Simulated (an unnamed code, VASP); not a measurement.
# SrAuO2: VASP beside the unnamed code

Aim: how closely do two programs agree when they are given the same cell, functional and k mesh? The cell is generated by rule, not measured, and may not be a known phase. The two relaxations start from unlike cells of this crystal (the structure described is the unnamed code's start), so only their ends are compared.

Method: plane waves, with VASP 6.6.1 beside it; LDA, in the unnamed code.

The structure was built from a prototype and need not be the compound's stable phase.

## 1. The structure

It takes space group P4/mmm (No. 123, tetragonal). The conventional cell has a = 4.460 Å, b = 4.460 Å, c = 3.350 Å, α = 90.00°, β = 90.00°, γ = 90.00°. Sr has 8 O at 2.79 Å nearest. Nearest to Au lie 4 O at 2.23 Å. O has 2 Au at 2.23 Å and 4 Sr at 2.79 Å nearest. Farther neighbours and most contacts between anions are not listed.

Structure file:

```cif
data_structure
_symmetry_space_group_name_H-M 'P4/mmm'
_symmetry_Int_Tables_number 123
_cell_length_a 4.4600
_cell_length_b 4.4600
_cell_length_c 3.3500
_cell_angle_alpha 90.000
_cell_angle_beta 90.000
_cell_angle_gamma 90.000
_cell_volume 66.64
loop_
_atom_site_label
_atom_site_type_symbol
_atom_site_symmetry_multiplicity
_atom_site_Wyckoff_symbol
_atom_site_fract_x
_atom_site_fract_y
_atom_site_fract_z
_atom_site_occupancy
Sr1 Sr 1 d 0.50000 0.50000 0.50000 1
Au1 Au 1 a 0.00000 0.00000 0.00000 1
O1 O 2 f 0.50000 0.00000 0.00000 1
```

## 2. The unnamed code: relaxation of cell and atoms, LDA

The unnamed code runs on its default PAW (the set named soft_2) files.

The relaxed volume is the usual yardstick between codes: in a stiff, nearly cubic crystal its relative difference is about their pressure difference at one cell divided by the bulk modulus.

input.yaml

```yaml
crystal:
  lattice:
    - [4.46, 0.0, 0.0]
    - [0.0, 4.46, 0.0]
    - [0.0, 0.0, 3.35]
  atoms:
    - { symbol: Sr, position: [0.5, 0.5, 0.5] }
    - { symbol: Au, position: [0.0, 0.0, 0.0] }
    - { symbol: O, position: [0.5, 0.0, 0.0] }
    - { symbol: O, position: [0.0, 0.5, 0.0] }
kpoints:
  mp_grid: { grid: [6, 6, 6] }
hamiltonian:
  xc: lda
scf:
  occupations: { method: fermi_dirac, width: 0.02 }
relax:
  f_tol: 0.01
  max_steps: 80
  cell: {}
```

On the command line:

```
dft run input.yaml --threads 4 --pin off --max-ram 9216MiB --backend cpu --events-out ev --progress --plain --runs-dir out
```

Numbers of over 12 decimals in the logs are rounded to 6 here.

The program printed:

```text
Engine: dft, aarch64-unknown-linux-gnu
Pseudopotentials: kind: paw
Pseudopotential: Sr, paw, valence charge 10, recommended cutoff 420 eV (normal), Sr.paw
Pseudopotential: Au, paw, valence charge 19, recommended cutoff 420 eV (normal), Au.paw
Pseudopotential: O, paw, valence charge 6, recommended cutoff 420 eV (normal), O.paw
Functional definition: SPW92
  exchange = slater_x
  correlation = pw_c
Crystal: 4 atoms, lattice volume = 66.637 Å³
Basis set: ecut = 420 eV, 1315 PW (Γ)
Bands: 25, of which v1, the nominal top of the filled ones, is band 21 counted from 1 (20 counted from 0)
Symmetry: 16 space group operations
Space group: P4/mmm (ITA 123), of the structure as read, at distance tolerance 4.1e-5 Å
k-points: 40 of 216
Non-local potential: Sr, projectors of the file, l = 0: 3, l = 1: 2, l = 2: 2
Non-local potential: Au, projectors of the file, l = 0: 3, l = 1: 2, l = 2: 2, l = 3: 1
Non-local potential: O, projectors of the file, l = 0: 2, l = 1: 2, l = 2: 1
PAW form: soft (Blöchl's): semilocal exchange-correlation on the pseudo side does not see the compensation charge
PAW frozen core: Sr, regenerated for the run's functional, and the local potential with it (the file was generated under x = pbe(κ = 0.804, μ = 0.219515), c = pbe(β = 0.066725))
PAW frozen core: Au, regenerated for the run's functional, and the local potential with it (the file was generated under x = pbe(κ = 0.804, μ = 0.219515), c = pbe(β = 0.066725))
PAW frozen core: O, regenerated for the run's functional, and the local potential with it (the file was generated under x = pbe(κ = 0.804, μ = 0.219515), c = pbe(β = 0.066725))
PAW one-centre angular grid: Sr, 110 points (default); XC on 64 Gauss nodes
PAW one-centre angular grid: Au, 590 points (default); XC on 64 Gauss nodes
PAW one-centre angular grid: O, 110 points (default); XC on 64 Gauss nodes
Initial density: superposition of atomic densities (neutral atoms: chi_scale 0, normalization atom), corrected by the library's trained network
Initial wavefunctions: pseudopotential atomic-orbital guess
Functional: x = slater, c = lda
SCF iter   1: F=—  HF=-17420.040166 eV  |F-HF|=—  |Δ(HF+E_count)|=         —  Δρ=1.44e-2  dr2=1.35e-1  ethr=1.77e-3  ⟨swp⟩=7.4  Hψ=5028  notcnv=0
preconditioner: auto → Kerker (q_TF=auto, 2.516 Å⁻¹)  [metal: Δε(μ)=0.040 eV  Ē_g=11.701 eV  σ=0.020 eV  W_gap=0.45  n_scr=18 (ndim 8)  ℏωp=25.3 eV  f_vac=0.000  D(μ)=2.49/eV (n_scr^D=18)]
SCF iter   2: F=—  HF=-17420.014971 eV  |F-HF|=—  |Δ(HF+E_count)|=   2.52e-2  Δρ=6.10e-3  dr2=3.09e-2  ethr=3.30e-4  ⟨swp⟩=2.1  Hψ=1641  notcnv=0  defer=7
SCF iter   3: F=—  HF=-17420.007550 eV  |F-HF|=—  |Δ(HF+E_count)|=   7.42e-3  Δρ=1.49e-3  dr2=1.56e-3  ethr=7.53e-5  ⟨swp⟩=2.2  Hψ=1547  notcnv=0  defer=11
SCF iter   4: F=—  HF=-17420.007163 eV  |F-HF|=—  |Δ(HF+E_count)|=   3.87e-4  Δρ=5.29e-4  dr2=3.54e-4  ethr=3.81e-6  ⟨swp⟩=2.0  Hψ=1470  notcnv=0  defer=12
SCF iter   5: F=—  HF=-17420.007072 eV  |F-HF|=—  |Δ(HF+E_count)|=   9.17e-5  Δρ=2.23e-4  dr2=4.30e-5  ethr=8.62e-7  ⟨swp⟩=2.0  Hψ=1415  notcnv=0  defer=12
SCF iter   6: F=—  HF=-17420.007058 eV  |F-HF|=—  |Δ(HF+E_count)|=   1.31e-5  Δρ=5.56e-5  dr2=6.41e-6  ethr=1.05e-7  ⟨swp⟩=2.1  Hψ=1420  notcnv=0  defer=12
SCF iter   7: F=—  HF=-17420.007056 eV  |F-HF|=—  |Δ(HF+E_count)|=   2.09e-6  Δρ=3.67e-5  dr2=1.50e-6  ethr=1.56e-8  ⟨swp⟩=2.7  Hψ=1605  notcnv=0  defer=12
SCF iter   8: F=-17420.007056 eV  HF=-17420.007056 eV  |F-HF|=2.92e-8  |Δ(HF+E_count)|=   5.59e-7  Δρ=6.98e-6  dr2=6.40e-8  ethr=2.44e-10  ⟨swp⟩=4.0  Hψ=4720  notcnv=0
SCF 1 converged in 8 iterations: F = -17420.007056 eV  dr2 = 6.40e-8
  greatest PAW one-centre occupation: 1.003 electrons in one spin orbital (limit 2), on the Au atom at site 1 (counted from 0), in its partial waves of l = 0
relax step   1: F+E_penalty+E_count = -17420.00705573 eV  Δ(F+E_penalty+E_count) = +0.000e0 eV  max|allowed force component| = 1.457e-29 eV/Å  Δτ_max = 0.0000 Å  P = -16.853 GPa  Ω = 66.637 Å³  (8 SCF iters, dr2 threshold 1.00e-7 eV, accepted)
[...]
relax step   5: F+E_penalty+E_count = -17420.76894103 eV  Δ(F+E_penalty+E_count) = -7.192e-5 eV  max|allowed force component| = 3.032e-30 eV/Å  Δτ_max = 0.0000 Å  P = -0.002 GPa  Ω = 57.263 Å³  energy of the carried Pulay correction = +3.109e-2 eV  (4 SCF iters, dr2 threshold 6.36e-8 eV, accepted)
[...]
relax step   6: F+E_penalty+E_count = -17420.75347090 eV  Δ(F+E_penalty+E_count) = +1.547e-2 eV  max|allowed force component| = 2.459e-30 eV/Å  Δτ_max = 0.0000 Å  P = -0.456 GPa  Ω = 57.263 Å³  stress off target by 4.91e-1 GPa  SCF on the basis re-selected at this cell (its energy is not comparable with the rows above)  (8 SCF iters)
[...]
relax step   7: F+E_penalty+E_count = -17420.75461215 eV  Δ(F+E_penalty+E_count) = -1.141e-3 eV  max|allowed force component| = 1.055e-29 eV/Å  Δτ_max = 0.0000 Å  P = +0.017 GPa  Ω = 57.040 Å³  energy of the carried Pulay correction = +8.486e-4 eV  (5 SCF iters, dr2 threshold 4.00e-7 eV, accepted)
[...]
relax step   8: F+E_penalty+E_count = -17420.75380020 eV  Δ(F+E_penalty+E_count) = +8.120e-4 eV  max|allowed force component| = 3.685e-30 eV/Å  Δτ_max = 0.0000 Å  P = +0.003 GPa  Ω = 57.040 Å³  stress off target by 1.75e-2 GPa  SCF on the basis re-selected at this cell (its energy is not comparable with the rows above)  (7 SCF iters)
basis re-selected at this cell: Δ(F+E_penalty+E_count) = +8.120e-4 eV, ΔP = -0.014 GPa vs the last step (what re-selecting the basis moved, of the pressure what is left beyond the Pulay correction that the steps carried, after the strain that the cell walked since its last selection, with what the two solves' SCF thresholds leave and, on support functions, any second-order correction that the steps lacked; it is no m [...]
SCF converged after 7 iterations
Free energy (F): -17420.753800 eV
Harris-Foulkes:  -17420.753800 eV  (|F-HF|=3.64e-12)
Internal energy: -17420.751095 eV  (E = F + TS)
E sigma→0 (E₀):  -17420.752447 eV
Entropy (-TS):   -0.002706 eV (-0.676 meV/atom)
Fermi energy:    12.791383 eV
--- Per-component energies (eV) ---
  E_band       = -358.718385
  E_kinetic    = 1199.680840
  E_local      = -3540.906877  (includes V_loc(G=0)·N_el)
  E_nonlocal   = 388.108071
  E_hartree    = 1350.843545
  E_xc         = -544.345803
  E_vxc        = -624.664077  (∫ρ·V_xc dr)
  E_paw        = -12313.797628  (= ΣΔE_a)
  E_vpaw       = -482.629801  (= ΣTr[D̂ρ^β])
  E_aug_tail   = 0.006374  (compensation charges beyond the density's cutoff)
  E_ewald      = -3961.350313
  E_core_change = 1.010696  (= ΣΔE_core)
  E_smearing   = -0.002706  (= −TS)
  E_closure    = 0.000000  (closes the sum)
  Σ components = -17420.753800   (vs F -17420.753800, Δ=0.00e0)
--- Forces (eV/Å), atoms counted from 1 ---
  atom   1  Sr     0.00000000    -0.00000000     0.00000000
  atom   2  Au    -0.00000000     0.00000000     0.00000000
  atom   3  O      0.00000000    -0.00000000     0.00000000
  atom   4  O      0.00000000    -0.00000000     0.00000000
  max |Σ_I F_I| component: 4.19e-30 eV/Å
--- Stress (GPa, compression-positive) ---
        0.013238       0.000000       0.000000
        0.000000       0.013238       0.000000
        0.000000       0.000000      -0.017544
  P = ⅓ Tr σ = 0.0030 GPa (0.030 kbar)
--- Relaxed structure (6 steps of the walk, 6 accepted, 2 SCFs on fresh bases) ---
  F+E_penalty+E_count = -17420.75380020 eV   max|allowed force component| = 3.685e-30 eV/Å   (the final SCF, on the basis selected at the relaxed cell)
  cell:  # Å, volume = 57.0403 Å³
    - [4.157863, 0, 0]
    - [0, 4.157863, 0]
    - [0, 0, 3.299451]
  atoms:
    - { symbol: Sr, position: [0.5, 0.5, 0.5] }
    - { symbol: Au, position: [0, 0, 0] }
    - { symbol: O, position: [0.5, 0, 0] }
    - { symbol: O, position: [0, 0.5, 0] }
```

Wall time 6.7 s (4 threads of Arm Neoverse V2, shared host); peak memory 0.39 GiB.

The column dr2 measures how far the density is from self-consistency, as an energy; F and HF (Harris–Foulkes) agree once it is small.

## 3. VASP: relaxation of cell and atoms, LDA

Its own start cell and the same functional (in two slightly different forms), mesh and smearing now go to VASP, with its own data sets.

Lines of VASP's logs that name or quote its potential files are left out.

INCAR

```
SYSTEM = SrAuO2
PREC = Accurate
ENCUT = 600
EDIFF = 1E-07
NELM = 120
ISMEAR = -1
SIGMA = 0.02
LREAL = .FALSE.
ALGO = Normal
GGA = PW92
NBANDS = 22
LASPH = .TRUE.
LORBIT = 11
LWAVE = .FALSE.
LCHARG = .FALSE.
ISIF = 3
IBRION = 2
NSW = 80
EDIFFG = -0.005
GGA_COMPAT = .FALSE.
NELMIN = 4
```

POSCAR

```
SrAuO2
1.0
    4.1629575305      0.0000000000      0.0000000000
    0.0000000000      4.1629575305      0.0000000000
    0.0000000000      0.0000000000      3.3037062568
Sr Au O
1 1 2
Direct
    0.5000000000      0.5000000000      0.5000000000
    0.0000000000      0.0000000000      0.0000000000
    0.5000000000      0.0000000000      0.0000000000
    0.0000000000      0.5000000000      0.0000000000
```

KPOINTS

```
Automatic mesh
0
Gamma
6 6 6
0 0 0
```

PAW data sets: Sr_sv, Au and O (LDA family, release 64).

On the command line:

```
mpirun -np 1 vasp_std
```

The program printed:

```text
[banner, memory and clock lines left out]
running    1 mpi-ranks, on    1 nodes
 distrk:  each k-point on    1 cores,    1 groups
 distr:  one band on    1 cores,    1 groups

 POSCAR found type information on POSCAR SrAuO
 POSCAR found :  3 types and       4 ions
|                                                                             |
|               ----> ADVICE to this user running VASP <----                  |
|                                                                             |
|     You enforced a specific xc type in the INCAR file but a different       |
|     [... a line on the potential file left out ...]
|     I HOPE YOU KNOW WHAT YOU ARE DOING!                                     |
|                                                                             |

 LDA part: xc-table for (Slater(with rela. corr.)+PW92), standard interpolation
 POSCAR, INCAR and KPOINTS ok, starting setup
 FFT: planning ... GRIDC
 FFT: planning ... GRID_SOFT
 FFT: planning ... GRID
 WAVECAR not read
 entering main loop
       N       E                     dE             d eps       ncg     rms          rms(c)
DAV:   1     0.226239163331E+03    0.22624E+03   -0.18758E+04  1760   0.160E+03
DAV:   2    -0.139930324059E+02   -0.24023E+03   -0.22664E+03  2020   0.345E+02
DAV:   3    -0.282988522471E+02   -0.14306E+02   -0.14158E+02  2648   0.825E+01
DAV:   4    -0.287251579871E+02   -0.42631E+00   -0.42570E+00  2452   0.103E+01
DAV:   5    -0.287295441950E+02   -0.43862E-02   -0.43859E-02  2330   0.103E+00    0.269E+01
DAV:   6    -0.243037843207E+02    0.44258E+01   -0.24512E+01  1930   0.404E+01    0.236E+01
DAV:   7    -0.239182000792E+02    0.38558E+00   -0.20601E+00  1988   0.136E+01    0.128E+01
DAV:   8    -0.238354675193E+02    0.82733E-01   -0.51650E-01  2172   0.533E+00    0.154E+00
DAV:   9    -0.238223004404E+02    0.13167E-01   -0.67766E-02  2104   0.210E+00    0.426E-01
DAV:  10    -0.238225704203E+02   -0.26998E-03   -0.43830E-03  2218   0.554E-01    0.196E-01
DAV:  11    -0.238225283698E+02    0.42051E-04   -0.23875E-04  2312   0.115E-01    0.742E-02
DAV:  12    -0.238225300696E+02   -0.16999E-05   -0.16708E-05  2248   0.304E-02    0.129E-02
DAV:  13    -0.238225295114E+02    0.55821E-06   -0.32387E-06  2366   0.149E-02    0.780E-03
DAV:  14    -0.238225294916E+02    0.19794E-07   -0.43143E-07  2232   0.578E-03
   1 F= -.23822529E+02 E0= -.23821190E+02  d E =-.238225E+02
 curvature:   0.00 expect dE= 0.000E+00 dE for cont linesearch  0.000E+00
 trial: gam= 0.00000 g(F)=  0.000E+00 g(S)=  0.779E-05 ort = 0.000E+00 (trialstep = 0.100E+01)
 search vector abs. value=  0.779E-05
 bond charge predicted
       N       E                     dE             d eps       ncg     rms          rms(c)
DAV:   1    -0.238225551902E+02   -0.25679E-04   -0.11231E-03  1904   0.248E-01    0.362E-02
DAV:   2    -0.238225396406E+02    0.15550E-04   -0.22967E-05  2158   0.353E-02    0.152E-02
DAV:   3    -0.238225351175E+02    0.45230E-05   -0.49605E-06  2164   0.174E-02    0.551E-03
DAV:   4    -0.238225344311E+02    0.68644E-06   -0.10505E-06  2270   0.804E-03    0.209E-03
DAV:   5    -0.238225344022E+02    0.28829E-07   -0.83388E-08  1376   0.205E-03
   2 F= -.23822534E+02 E0= -.23821196E+02  d E =-.491062E-05
 trial-energy change:   -0.000005  1 .order   -0.000005   -0.000008   -0.000002
 step:   1.3118(harm=  1.3118)  dis= 0.00000  next Energy=   -23.822535 (dE=-0.511E-05)
 reached required accuracy - stopping structural energy minimisation
```

Hardware: 1 MPI rank of AMD EPYC 9R45 (Zen 5), shared host.

From OUTCAR (step 3):

```text
ion  position               nearest neighbor table
   1  0.500  0.500  0.500-   3 2.66   4 2.66   3 2.66   4 2.66   3 2.66   3 2.66   4 2.66   4 2.66
                             2 3.38   2 3.38   2 3.38   2 3.38   2 3.38   2 3.38   2 3.38   2 3.38
   2  0.000  0.000  0.000-   3 2.08   4 2.08   4 2.08   3 2.08   1 3.38   1 3.38   1 3.38   1 3.38
                             1 3.38   1 3.38   1 3.38   1 3.38
   3  0.500  0.000  0.000-   2 2.08   2 2.08   1 2.66   1 2.66   1 2.66   1 2.66
   4  0.000  0.500  0.000-   2 2.08   2 2.08   1 2.66   1 2.66   1 2.66   1 2.66

  LATTYP: Found a simple tetragonal cell.
 ALAT       =     4.1629575305
 C/A-ratio  =     0.7935959549

 Subroutine GETGRP returns: Found 16 space group operations
 (whereof 16 operations were pure point group operations)

The static configuration has the point symmetry D_4h.

 Found     40 irreducible k-points:

   k-points           NKPTS =     40   k-points in BZ     NKDIM =     40   number of bands    NBANDS=     22

   dimension x,y,z NGX =    36 NGY =   36 NGZ =   28
   dimension x,y,z NGXF=    72 NGYF=   72 NGZF=   56

   ENCUT  =  600.0 eV  44.10 Ry    6.64 a.u.   8.31  8.31  6.60*2*pi/ulx,y,z

   NELECT =      33.0000    total number of electrons

 k-points in reciprocal lattice and weights: Automatic mesh
   0.00000000  0.00000000  0.00000000       0.005
   0.16666667  0.00000000  0.00000000       0.019
   0.33333333  0.00000000  0.00000000       0.019
   0.50000000  0.00000000  0.00000000       0.009
   0.16666667  0.16666667  0.00000000       0.019
   0.33333333  0.16666667  0.00000000       0.037
   0.50000000  0.16666667  0.00000000       0.019
   0.33333333  0.33333333  0.00000000       0.019
   0.50000000  0.33333333  0.00000000       0.019
[...]
0.50000000  0.33333333  0.50000000       0.019
   0.50000000  0.50000000  0.50000000       0.005

 average (electrostatic) potential at core
       1 -34.3850       2 -68.7886       3 -70.9822       4 -70.9822

 E-fermi :   5.3542

 k-point     1 :       0.0000    0.0000    0.0000
  band No.  band energies     occupation
    ...
     13       2.5123      2.00000
     14       2.5401      2.00000
     15       2.7197      2.00000
     16       2.7197      2.00000
     17       2.9492      2.00000
     18       5.4995      0.00140
     19       8.0786      0.00000
     20      10.4557      0.00000
     21      11.6771      0.00000
     22      12.8501      0.00000

 k-point     2 :       0.1667    0.0000    0.0000
  band No.  band energies     occupation
    ...
     13       2.0849      2.00000
     14       2.5667      2.00000
     15       3.0739      2.00000
     16       3.3150      2.00000
     17       3.3791      2.00000
     18       6.4477      0.00000
     19       8.4126      0.00000
     20      10.5133      0.00000
     21      11.1128      0.00000
     22      12.7987      0.00000

 k-point     3 :       0.3333    0.0000    0.0000
  band No.  band energies     occupation
    ...
     13       1.5432      2.00000
     14       2.3937      2.00000
     15       3.6961      2.00000
     16       3.7145      2.00000
     17       4.0224      2.00000
     18       8.0195      0.00000
     19       9.2470      0.00000
     20      10.3281      0.00000
     21      10.3656      0.00000
     22      12.6975      0.00000

  Total        0.0055039      0.0055039      0.0111645      0.0000000      0.0000000      0.0000000
  in kB        0.1540093      0.1540093      0.3124058      0.0000000      0.0000000      0.0000000
  external PRESSURE =       0.2068081 kB  Pullay stress =       0.0000000 kB

  energy-cutoff  :      600.00
  volume of cell :       57.26
      direct lattice vectors                 reciprocal lattice vectors
     4.162523366  0.000000000  0.000000000     0.240238892  0.000000000  0.000000000
     0.000000000  4.162523366  0.000000000     0.000000000  0.240238892  0.000000000
     0.000000000 -0.000000000  3.304593661     0.000000000  0.000000000  0.302609066

 POSITION                                       TOTAL-FORCE (eV/Angst)
 -----------------------------------------------------------------------------------
      2.08126      2.08126      1.65230         0.000000     -0.000000      0.000000
      0.00000      0.00000      0.00000         0.000000     -0.000000      0.000000
      2.08126      0.00000      0.00000         0.000000     -0.000000      0.000000
      0.00000      2.08126      0.00000         0.000000      0.000000      0.000000
 -----------------------------------------------------------------------------------
    total drift:                                0.000000      0.000000     -0.000000

  FREE ENERGIE OF THE ION-ELECTRON SYSTEM (eV)
  ---------------------------------------------------
  free  energy   TOTEN  =       -23.8225344022 eV

  energy  without entropy=      -23.8198576271  energy(sigma->0) =      -23.82119601

 reached required accuracy - stopping structural energy minimisation

 total charge
# of ion       s       p       d       tot
------------------------------------------
    1        2.006   5.792   0.233   8.031
    2        0.567   0.405   8.699   9.672
    3        1.547   3.392   0.000   4.939
    4        1.547   3.392   0.000   4.939
--------------------------------------------------
tot          5.668  12.980   8.932  27.580

[... 3 further parts left out ...]
```

This run has no spin polarisation. Its electron count is odd, so without a moment it is a metal by construction. The run keeps the 16 symmetry operations of its start, so it cannot find a distortion of lower symmetry.

## 4. Differences

Known differences besides the potentials themselves: the data sets hold 41 valence electrons in the unnamed code (on its default PAW (the set named soft_2) files) and 33 in VASP; the cutoff is 420 eV in the unnamed code and 600 eV in VASP; VASP's log shows a relativistic correction to its local exchange, the unnamed code's none; the unnamed code adds a Pulay correction to the stress that steers its cell, VASP none. Total energies have different zeros and are not compared.

The two programs side by side:

| quantity | unnamed code | VASP | difference |
| --- | --- | --- | --- |
| volume (Å³) | 57.04 | 57.26 | -0.38 % |
| edge a after relaxation, in the typed setting (Å) | 4.158 | 4.162 | -0.11 % |
| edge c after relaxation, in the typed setting (Å) | 3.300 | 3.305 | -0.15 % |

## 5. Summary of results

| Quantity | Value |
| --- | --- |
| difference in volume (relaxation of cell and atoms, LDA) | -0.38 % |

In words: The difference in volume is -0.38 % (relaxation of cell and atoms, LDA), within the 1.2 % picked in this series as the mark of a large difference, as far as the stopping tolerances let one tell. The data sets hold unlike numbers of valence electrons (41 in the unnamed code and 33 in VASP), so part of the differences may come from the potentials. Such differences can come from data sets, numerical settings and the points named under the comparisons, not from the functional's error against experiment.

[Lines on the potential files, build, host, timing and source positions are cut from VASP's logs without a mark.]

[Logs are printed without paths, hosts, clocks, repeated set-up lines and the standing remarks that a program may print on its own settings, such as how far it seeks lower states.]

[Hosts, paths, dates, database ids (printed as entryN), source tags and the programs' standing remarks are cut or masked in the printed files.]

[VASP runs that did not converge can be left out without a line of their own.]
